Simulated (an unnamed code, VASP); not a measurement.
# GeCl2 in two plane-wave programs, part 2 of 2

Wanted: the spread between two codes on one cell, functional and k mesh. The cell is generated by rule, not measured, and may not be a known phase. The cell is taken from a series of runs on this material, whose earlier steps may have relaxed, scaled, displaced or heated it; both programs get it as it stands.

VASP 6.6.1 and the unnamed code.

So far. Step 2 (VASP: single point, PBEsol): The run ends at a pressure of 0.57 GPa, with forces up to 0.15 eV/Å. Step 3 (unnamed code: single point, PBEsol): The run ends at a pressure of 0.64 GPa, with forces up to 0.15 eV/Å.

**5. VASP: single point, PBEsol**

Level of this step: PBEsol; plane waves and PAW (Ge_d, Cl); invented cell (VASP).

With cell and atoms fixed, the geometry can't cause a difference; cores, projectors, grids and the points listed under the comparison can.

Contents of INCAR:

```
SYSTEM = GeCl2
PREC = Accurate
ENCUT = 500
EDIFF = 1E-06
NELM = 120
ISMEAR = 0
SIGMA = 0.02
LREAL = .FALSE.
ALGO = Normal
GGA = PS
NBANDS = 69
LORBIT = 11
LWAVE = .FALSE.
LCHARG = .FALSE.
ISIF = 2
LASPH = .TRUE.
GGA_COMPAT = .FALSE.
EFERMI = MIDGAP
KPAR = 2
```

Contents of POSCAR:

```
GeCl2
1.0
    0.0000000000     -3.2449479433     -3.2449479433
    0.0000000000      3.2449479433     -3.2449479433
   12.9797917732      0.0000000000      0.0000000000
Ge Cl
4 8
Direct
    0.5493074166      0.5493074166      0.7500000000
    0.4506925834      0.4506925834      0.2500000000
    0.0493074166      0.9506925834      0.5000000000
    0.9506925834      0.0493074166      0.0000000000
    0.9820819155      0.4510555120      0.8750000000
    0.0179180845      0.5489444880      0.3750000000
    0.4510555120      0.9820819155      0.6250000000
    0.5489444880      0.0179180845      0.1250000000
    0.0489444880      0.4820819155      0.1250000000
    0.9510555120      0.5179180845      0.6250000000
    0.5179180845      0.9510555120      0.8750000000
    0.4820819155      0.0489444880      0.3750000000
```

Contents of KPOINTS:

```
Automatic mesh
0
Gamma
6 6 2
0 0 0
```

The projector-augmented-wave data sets are Ge_d and Cl (PBE family, release 64).

Command:

```bash
mpirun -np 2 vasp_std
```

Numbers of over 12 decimals in the logs are rounded to 6 here.

The log of the run:

```text
[banner, memory and clock lines left out]
running    2 mpi-ranks, on    1 nodes
[...]
[... a notice as in an earlier step ...]

 LDA part: xc-table for (Slater+PW92), standard interpolation
 POSCAR, INCAR and KPOINTS ok, starting setup
[...]
entering main loop
       N       E                     dE             d eps       ncg     rms          rms(c)
DAV:   1     0.152000745401E+04    0.15200E+04   -0.45751E+04  3775   0.299E+03
DAV:   2     0.304448084578E+03   -0.12156E+04   -0.11511E+04  2800   0.950E+02
DAV:   3    -0.132671642094E+02   -0.31772E+03   -0.30145E+03  3250   0.240E+02
DAV:   4    -0.435768328096E+02   -0.30310E+02   -0.29657E+02  3256   0.864E+01
[...]
DAV:  12    -0.434415498433E+02   -0.77821E-06   -0.40214E-05  2970   0.267E-02    0.122E-02
DAV:  13    -0.434415635803E+02   -0.13737E-04   -0.18091E-05  2652   0.135E-02    0.383E-03
DAV:  14    -0.434415637914E+02   -0.21112E-06   -0.81800E-07  2118   0.582E-03
   1 F= -.43441564E+02 E0= -.43441564E+02  d E =0.000000E+00
```

From OUTCAR (step 5):

```text
  Total        2.6556139      7.3085826      7.3085826      0.0000000      0.0000000      0.0000000
  in kB       15.5654734     42.8381350     42.8381350      0.0000000      0.0000000      0.0000000
  external PRESSURE =      33.7472478 kB  Pullay stress =       0.0000000 kB

 POSITION                                       TOTAL-FORCE (eV/Angst)
 -----------------------------------------------------------------------------------
      9.73484      0.00000     -3.56495         0.000000      0.000000      0.317577
      3.24495      0.00000     -2.92495         0.000000      0.000000     -0.317577
      6.48990      2.92495     -3.24495         0.000000      0.317577     -0.000000
      0.00000     -2.92495     -3.24495         0.000000     -0.317577     -0.000000
     11.35732     -1.72315     -4.65046        -0.036191     -0.004068     -0.219831
      4.86742      1.72315     -1.83944        -0.036191      0.004068      0.219831
      8.11237      1.72315     -4.65046         0.036191      0.004068     -0.219831
      1.62247     -1.72315     -1.83944         0.036191     -0.004068      0.219831
      1.62247      1.40551     -1.72315        -0.036191      0.219831     -0.004068
      8.11237     -1.40551     -4.76674        -0.036191     -0.219831      0.004068
     11.35732      1.40551     -4.76674         0.036191      0.219831      0.004068
      4.86742     -1.40551     -1.72315         0.036191     -0.219831     -0.004068
 -----------------------------------------------------------------------------------
    total drift:                                0.000000      0.000000      0.000000

  FREE ENERGIE OF THE ION-ELECTRON SYSTEM (eV)
  ---------------------------------------------------
  free  energy   TOTEN  =       -43.4415637914 eV

  energy  without entropy=      -43.4415637914  energy(sigma->0) =      -43.44156379

[... 2 parts as in an earlier step ...]

[... 1 further part left out ...]
[key lines of the parts left out:]
E-fermi :   3.6237
```

The run ends at a pressure of 3.37 GPa, with forces up to 0.32 eV/Å.

**6. The unnamed code: single point, PBEsol**

The same cell, functional, mesh and smearing now go to the unnamed code, which takes its cutoff from its data sets.

The cell is taken from a series of runs on this material, whose earlier steps may have relaxed, scaled, displaced or heated it; both programs get it as it stands.

Contents of input.yaml:

```yaml
crystal:
  lattice:
    - [0.0, -3.2449479433, -3.2449479433]
    - [0.0, 3.2449479433, -3.2449479433]
    - [12.9797917732, 0.0, 0.0]
  atoms:
    - { symbol: Ge, position: [0.5493074166, 0.5493074166, 0.75] }
    - { symbol: Ge, position: [0.4506925834, 0.4506925834, 0.25] }
    - { symbol: Ge, position: [0.0493074166, -0.0493074166, 0.5] }
    - { symbol: Ge, position: [-0.0493074166, 0.0493074166, 0.0] }
    - { symbol: Cl, position: [-0.0179180845, 0.451055512, 0.875] }
    - { symbol: Cl, position: [0.0179180845, 0.548944488, 0.375] }
    - { symbol: Cl, position: [0.451055512, -0.0179180845, 0.625] }
    - { symbol: Cl, position: [0.548944488, 0.0179180845, 0.125] }
    - { symbol: Cl, position: [0.048944488, 0.4820819155, 0.125] }
    - { symbol: Cl, position: [-0.048944488, 0.5179180845, 0.625] }
    - { symbol: Cl, position: [0.5179180845, -0.048944488, 0.875] }
    - { symbol: Cl, position: [0.4820819155, 0.048944488, 0.375] }
kpoints:
  mp_grid: { grid: [6, 6, 2] }
hamiltonian:
  xc: pbesol
scf:
  occupations: { method: gaussian, width: 0.02 }
output:
  forces: true
  stress: true
  eigenvalues: true
```

Command:

```bash
dft run input.yaml --threads 4 --pin off --max-ram 7168MiB --backend cpu --events-out ev --progress --plain --runs-dir out
```

The log of the run:

```text
[...]
Crystal: 12 atoms, lattice volume = 273.346 Å³
Basis set: ecut = 420 eV, 5363 PW (Γ), exchange–correlation on 64×64×180 points (8 copies of the dense FFT grid, shifted against one another)
Bands: 68, of which v1, the nominal top of the filled ones, is band 56 counted from 1 (55 counted from 0)
Symmetry: 8 space group operations
[...]
k-points: 20 of 72
[...]
k-point 0: bands = [... 52 lower, 3.5544, 3.6528, 3.6528, 3.8575, 7.1506, 7.1506, 7.4300, 7.5082, ... 5 higher]
  k-point 1: bands = [... 52 lower, 3.5118, 3.5118, 3.7167, 3.7167, 7.3748, 7.3748, 7.3968, 7.3968, ... 5 higher]
  k-point 2: bands = [... 52 lower, 3.5482, 3.7023, 3.9541, 3.9629, 7.2225, 7.2552, 7.6698, 7.8791, ... 5 higher]
  k-point 19: bands = [... 52 lower, 3.8492, 3.8492, 3.8492, 3.8492, 7.9141, 7.9141, 7.9141, 7.9141, ... 5 higher]
[key lines of the parts left out:]
SCF converged after 7 iterations
Free energy (F): -25508.217343 eV
Fermi energy:    5.691553 eV
P = ⅓ Tr σ = 3.4247 GPa (34.247 kbar)
```

The job ended after 5.7 s (4 threads of Arm Neoverse V2, shared host; peak memory 0.78 GiB).

The run ends at a pressure of 3.42 GPa, with forces up to 0.31 eV/Å.

**7. Comparison**

The two programs side by side:

| quantity | unnamed code | VASP | difference |
| --- | --- | --- | --- |
| pressure (GPa) | 3.42 | 3.37 | +0.05 |
| gap on the k mesh (eV) | 2.462 | 2.464 | -0.002 |

Forces on 7 of the 12 atoms, those with the largest forces and the largest differences (eV/Å; atoms numbered as in POSCAR):

| atom | unnamed code x, y, z | VASP x, y, z |
| --- | --- | --- |
| Ge1 | 0.000, 0.000, 0.313 | 0.000, 0.000, 0.318 |
| Ge2 | 0.000, 0.000, -0.313 | 0.000, 0.000, -0.318 |
| Ge3 | 0.000, 0.313, 0.000 | 0.000, 0.318, 0.000 |
| Ge4 | 0.000, -0.313, 0.000 | 0.000, -0.318, 0.000 |
| Cl5 | -0.036, -0.003, -0.217 | -0.036, -0.004, -0.220 |
| Cl6 | -0.036, 0.003, 0.217 | -0.036, 0.004, 0.220 |
| Cl7 | 0.036, 0.003, -0.217 | 0.036, 0.004, -0.220 |

The forces differ by 2.1 meV/Å r.m.s., which is 1.4 % of the r.m.s. force of 0.15 eV/Å (both taken over all components). A gap on the mesh is an upper bound, since the band edges may lie between its points.

**8. The unnamed code: single point, PBEsol**

With cell and atoms fixed, the geometry can't cause a difference; cores, projectors, grids and the points listed under the comparison can.

The cell is taken from a series of runs on this material, whose earlier steps may have relaxed, scaled, displaced or heated it; both programs get it as it stands.

Contents of input.yaml:

```yaml
crystal:
  lattice:
    - [0.0, -3.2449479433, -3.2449479433]
    - [0.0, 3.2449479433, -3.2449479433]
    - [12.9797917732, 0.0, 0.0]
  atoms:
    - { symbol: Ge, position: [0.5693385546, 0.5693385546, 0.75] }
    - { symbol: Ge, position: [0.4306614454, 0.4306614454, 0.25] }
    - { symbol: Ge, position: [0.0693385546, -0.0693385546, 0.5] }
    - { symbol: Ge, position: [-0.0693385546, 0.0693385546, 0.0] }
    - { symbol: Cl, position: [-0.0251973064, 0.4311718137, 0.875] }
    - { symbol: Cl, position: [0.0251973064, 0.5688281863, 0.375] }
    - { symbol: Cl, position: [0.4311718137, -0.0251973064, 0.625] }
    - { symbol: Cl, position: [0.5688281863, 0.0251973064, 0.125] }
    - { symbol: Cl, position: [0.0688281863, 0.4748026936, 0.125] }
    - { symbol: Cl, position: [-0.0688281863, 0.5251973064, 0.625] }
    - { symbol: Cl, position: [0.5251973064, -0.0688281863, 0.875] }
    - { symbol: Cl, position: [0.4748026936, 0.0688281863, 0.375] }
kpoints:
  mp_grid: { grid: [6, 6, 2] }
hamiltonian:
  xc: pbesol
scf:
  occupations: { method: gaussian, width: 0.02 }
output:
  forces: true
  stress: true
  eigenvalues: true
```

The log of the run:

```text
[...]
Crystal: 12 atoms, lattice volume = 273.346 Å³
Basis set: ecut = 420 eV, 5363 PW (Γ), exchange–correlation on 64×64×180 points (8 copies of the dense FFT grid, shifted against one another)
Bands: 68, of which v1, the nominal top of the filled ones, is band 56 counted from 1 (55 counted from 0)
Symmetry: 8 space group operations
[...]
k-points: 20 of 72
[...]
k-point 0: bands = [... 52 lower, 3.6942, 3.8986, 3.8986, 4.0338, 7.3118, 7.3118, 7.4385, 8.0047, ... 5 higher]
  k-point 1: bands = [... 52 lower, 3.7466, 3.7466, 3.9834, 3.9834, 7.5140, 7.5140, 7.5503, 7.5503, ... 5 higher]
  k-point 2: bands = [... 52 lower, 3.5708, 3.9369, 4.1861, 4.2602, 7.3199, 7.3362, 7.6420, 8.1978, ... 5 higher]
  k-point 19: bands = [... 52 lower, 3.8599, 3.8599, 3.8599, 3.8599, 7.9256, 7.9256, 7.9256, 7.9256, ... 5 higher]
[key lines of the parts left out:]
SCF converged after 7 iterations
Free energy (F): -25507.510428 eV
Fermi energy:    5.853007 eV
P = ⅓ Tr σ = 6.8715 GPa (68.715 kbar)
```

Elapsed: 5.7 s, on 4 threads of Arm Neoverse V2, shared host; peak memory 0.79 GiB.

The run ends at a pressure of 6.87 GPa, with forces up to 1.2 eV/Å.

**9. VASP: single point, PBEsol**

The same cell, functional, mesh and smearing now go to VASP, with its own data sets and cutoff.

INCAR is that of step 5.

Contents of POSCAR:

```
GeCl2
1.0
    0.0000000000     -3.2449479433     -3.2449479433
    0.0000000000      3.2449479433     -3.2449479433
   12.9797917732      0.0000000000      0.0000000000
Ge Cl
4 8
Direct
    0.5693385546      0.5693385546      0.7500000000
    0.4306614454      0.4306614454      0.2500000000
    0.0693385546      0.9306614454      0.5000000000
    0.9306614454      0.0693385546      0.0000000000
    0.9748026936      0.4311718137      0.8750000000
    0.0251973064      0.5688281863      0.3750000000
    0.4311718137      0.9748026936      0.6250000000
    0.5688281863      0.0251973064      0.1250000000
    0.0688281863      0.4748026936      0.1250000000
    0.9311718137      0.5251973064      0.6250000000
    0.5251973064      0.9311718137      0.8750000000
    0.4748026936      0.0688281863      0.3750000000
```

KPOINTS is that of step 5.

Command:

```bash
mpirun -np 2 vasp_std
```

The log of the run:

```text
[... set-up lines as in an earlier step ...]
 entering main loop
       N       E                     dE             d eps       ncg     rms          rms(c)
DAV:   1     0.153246589158E+04    0.15325E+04   -0.45794E+04  3793   0.297E+03
DAV:   2     0.309251691620E+03   -0.12232E+04   -0.11544E+04  2800   0.954E+02
DAV:   3    -0.124566866492E+02   -0.32171E+03   -0.30557E+03  3227   0.241E+02
DAV:   4    -0.426694179941E+02   -0.30213E+02   -0.29595E+02  3312   0.872E+01
[...]
DAV:  12    -0.427301961265E+02   -0.38838E-04   -0.34953E-05  2754   0.243E-02    0.697E-03
DAV:  13    -0.427302068204E+02   -0.10694E-04   -0.95433E-06  2830   0.109E-02    0.385E-03
DAV:  14    -0.427302071325E+02   -0.31206E-06   -0.59179E-07  1955   0.409E-03
   1 F= -.42730207E+02 E0= -.42730207E+02  d E =0.000000E+00
```

From OUTCAR (step 9):

```text
  Total        8.3205268     13.2984506     13.2984506      0.0000000      0.0000000     -0.0000000
  in kB       48.7694903     77.9468265     77.9468265      0.0000000      0.0000000     -0.0000000
  external PRESSURE =      68.2210478 kB  Pullay stress =       0.0000000 kB

 POSITION                                       TOTAL-FORCE (eV/Angst)
 -----------------------------------------------------------------------------------
      9.73484      0.00000     -3.69495         0.000000      0.000000      1.229835
      3.24495      0.00000     -2.79495         0.000000      0.000000     -1.229835
      6.48990      2.79495     -3.24495         0.000000      1.229835     -0.000000
      0.00000     -2.79495     -3.24495         0.000000     -1.229835     -0.000000
     11.35732     -1.76405     -4.56231        -0.289854      0.120389     -0.709459
      4.86742      1.76405     -1.92758        -0.289854     -0.120389      0.709459
      8.11237      1.76405     -4.56231         0.289854     -0.120389     -0.709459
      1.62247     -1.76405     -1.92758         0.289854      0.120389      0.709459
      1.62247      1.31737     -1.76405        -0.289854      0.709459      0.120389
      8.11237     -1.31737     -4.72584        -0.289854     -0.709459     -0.120389
     11.35732      1.31737     -4.72584         0.289854      0.709459     -0.120389
      4.86742     -1.31737     -1.76405         0.289854     -0.709459      0.120389
 -----------------------------------------------------------------------------------
    total drift:                                0.000000      0.000000     -0.000000

  FREE ENERGIE OF THE ION-ELECTRON SYSTEM (eV)
  ---------------------------------------------------
  free  energy   TOTEN  =       -42.7302071325 eV

  energy  without entropy=      -42.7302071325  energy(sigma->0) =      -42.73020713

[... 2 parts as in an earlier step ...]

[... 1 further part left out ...]
[key lines of the parts left out:]
E-fermi :   3.7897
```

The run ends at a pressure of 6.82 GPa, with forces up to 1.2 eV/Å.

**10. Side by side**

Compared:

```csv
quantity,unnamed code,VASP,difference
pressure (GPa),6.87,6.82,+0.05
gap on the k mesh (eV),2.370,2.367,+0.003
```

Forces on 7 of the 12 atoms, those with the largest forces and the largest differences (eV/Å; atoms numbered as in POSCAR):

| atom | unnamed code x, y, z | VASP x, y, z |
| --- | --- | --- |
| Ge1 | 0.000, 0.000, 1.223 | 0.000, 0.000, 1.230 |
| Ge2 | 0.000, 0.000, -1.223 | 0.000, 0.000, -1.230 |
| Ge3 | 0.000, 1.223, 0.000 | 0.000, 1.230, 0.000 |
| Ge4 | 0.000, -1.223, 0.000 | 0.000, -1.230, 0.000 |
| Cl5 | -0.292, 0.123, -0.707 | -0.290, 0.120, -0.709 |
| Cl6 | -0.292, -0.123, 0.707 | -0.290, -0.120, 0.709 |
| Cl7 | 0.292, -0.123, -0.707 | 0.290, -0.120, -0.709 |

The forces differ by 2.9 meV/Å r.m.s., which is 0.5 % of the r.m.s. force of 0.55 eV/Å (both taken over all components). A gap on the mesh is an upper bound, since the band edges may lie between its points.

**11. What came out**

```json
{
 "r.m.s. force difference (single point, PBEsol)": "0.54 % of the r.m.s. force"
}
```

The r.m.s. force difference is 0.54 % of the r.m.s. force (single point, PBEsol), within the 3 % picked in this series as the mark of a large difference. 4 further runs of this series are not shown here. How closely two codes agree says nothing of how well the functional describes the real material.

[Lines on the potential files, build, host, timing and source positions are cut from VASP's logs without a mark.]

[Logs are printed without paths, hosts, clocks, repeated set-up lines and the standing remarks that a program may print on its own settings, such as how far it seeks lower states.]

[Hosts, paths, dates, database ids (printed as entryN), source tags and the programs' standing remarks are cut or masked in the printed files.]
